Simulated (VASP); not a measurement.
Method: PBE GGA, VASP's PBE PAW potentials (set 64) (plane waves; VASP).

A VASP calculation is set up with these files.

KPOINTS:
```
Automatic mesh
0
Gamma
11 11 11
0 0 0
```

POSCAR:
```
Na
1
   -2.1446520000     2.1693000000     2.1024810000
    2.1446520000    -2.1693000000     2.1024810000
    2.1446520000     2.1693000000    -2.1024810000
Na
1
Direct
  0.0000000000   0.0000000000   0.0000000000
```

### INCAR
```
SYSTEM = Na
PREC = Accurate
ENCUT = 400
EDIFF = 1E-6
NELM = 100
ALGO = Normal
LREAL = .FALSE.
LASPH = .TRUE.
ISMEAR = 1
SIGMA = 0.1
GGA = PE
LWAVE = .FALSE.
LCHARG = .FALSE.
ISIF = 2
NBANDS = 11
```

POTCAR, in this order: Na_pv (PBE.64 set). Program: vasp_std.

Output

**OUTCAR**
```
 ion  position               nearest neighbor table
   1  0.000  0.000  0.000-
  LATTYP: Found a body centered orthorhombic cell.
 ALAT       =     4.2049620000
 B/A-ratio  =     1.0200577318
 C/A-ratio  =     1.0317810244
 Subroutine PRICEL returns:
 Original cell was already a primitive cell.
 Subroutine GETGRP returns: Found  8 space group operations
The static configuration has the point symmetry D_2h.
The dynamic configuration has the point symmetry D_2h.
 Subroutine INISYM returns: Found  8 space group operations
 Subroutine IBZKPT returns following result:
 Found    216 irreducible k-points:

 Following reciprocal coordinates:
            Coordinates               Weight
  0.000000  0.000000  0.000000      1.000000
  0.090909 -0.000000  0.000000      4.000000
  0.181818 -0.000000  0.000000      4.000000
  0.272727  0.000000 -0.000000      4.000000
  0.363636 -0.000000  0.000000      4.000000
  0.454545  0.000000  0.000000      4.000000
 -0.000000  0.090909  0.000000      4.000000
  0.090909  0.090909  0.000000      8.000000
...
```

### OSZICAR
```
       N       E                     dE             d eps       ncg     rms          rms(c)
DAV:   1     0.298051630144E+02    0.29805E+02   -0.33398E+03  4781   0.430E+02
DAV:   2    -0.635708897509E+00   -0.30441E+02   -0.30200E+02  4971   0.141E+02
DAV:   3    -0.130523627189E+01   -0.66953E+00   -0.66908E+00  5809   0.220E+01
DAV:   4    -0.131101371241E+01   -0.57774E-02   -0.57771E-02  5453   0.202E+00
DAV:   5    -0.131109396749E+01   -0.80255E-04   -0.80255E-04  5458   0.239E-01    0.205E-01
DAV:   6    -0.131088223203E+01    0.21174E-03   -0.45320E-04  5552   0.239E-01    0.139E-01
DAV:   7    -0.131077898336E+01    0.10325E-03   -0.95376E-04  5350   0.286E-01    0.151E-02
DAV:   8    -0.131077049079E+01    0.84926E-05   -0.47340E-05  5833   0.104E-01    0.307E-03
DAV:   9    -0.131077106553E+01   -0.57473E-06   -0.23092E-07  3451   0.440E-03
   1 F= -.13107711E+01 E0= -.13108445E+01  d E =0.220231E-03
```

### OUTCAR
```
------------------------ aborting loop because EDIFF is reached ----------------------------------------
  FORCE on cell =-STRESS in cart. coord.  units (eV):
  Direction    XX          YY          ZZ          XY          YZ          ZX
  --------------------------------------------------------------------------------------
  Total       -0.1373334     -0.1595701     -0.1305678      0.0000000      0.0000000     -0.0000000
  in kB       -5.6236483     -6.5342166     -5.3466043      0.0000000      0.0000000     -0.0000000
  external PRESSURE =      -5.8348231 kB  Pullay stress =       0.0000000 kB
  volume of cell :       39.13
      direct lattice vectors                 reciprocal lattice vectors
    -2.144652000  2.169300000  2.102481000     0.000000000  0.230489098  0.237814278
     2.144652000 -2.169300000  2.102481000     0.233138057  0.000000000  0.237814278
     2.144652000  2.169300000 -2.102481000     0.233138057  0.230489098  0.000000000
 POSITION                                       TOTAL-FORCE (eV/Angst)
 -----------------------------------------------------------------------------------
      0.00000      0.00000      0.00000         0.000000      0.000000      0.000000
 -----------------------------------------------------------------------------------
    total drift:                               -0.000000      0.000000      0.000000
  FREE ENERGIE OF THE ION-ELECTRON SYSTEM (eV)
  ---------------------------------------------------
  free  energy   TOTEN  =        -1.3107710655 eV

  energy  without entropy=       -1.3109912969  energy(sigma->0) =       -1.31084448
```
(Selected blocks of OUTCAR.)

The compound is Na in the bcc structure. The cell was not relaxed at this level, and the lattice is strained to body-centred orthorhombic. The run is one of a series of settings (NBANDS = 11 against the base run), some of them coarse on purpose.
